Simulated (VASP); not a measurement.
Consider the following.

```
CELL_PARAMETERS angstrom
      0.00000     3.62879     3.62879
      3.62879     0.00000     3.62879
      3.62879     3.62879     0.00000
ATOMIC_POSITIONS crystal
  Na 0.25000 0.25000 0.25000
  Na 0.75000 0.75000 0.75000
  Te 0.00000 0.00000 0.00000
```

Method: r2SCAN meta-GGA, VASP's PBE PAW potentials (set 64) (plane waves; VASP 6.6.1). Settings: 400 eV cut-off, 7×7×7 Γ-centred mesh, Gaussian smearing of 0.010 eV, potentials Na_pv Te.

Unless said otherwise, spin-orbit coupling is left out, though it shifts the bands of the heavy elements here.

### Question
Estimate the energy per atom (σ→0), band gap (on the k-mesh) with the smallest direct gap where there is one.

### Answer

```json
{
  "band gap (on the k-mesh)": "2.71 eV",
  "smallest direct gap (on the k-mesh)": "2.71 eV",
  "energy per atom (σ→0)": "-11.976 eV/atom"
}
```

Total energies compare only between runs with the same potentials, cut-off and functional.

The structure comes from a computed database's Na2Te entry (Fm-3m); how it stands against other phases isn't given here. It was relaxed first.
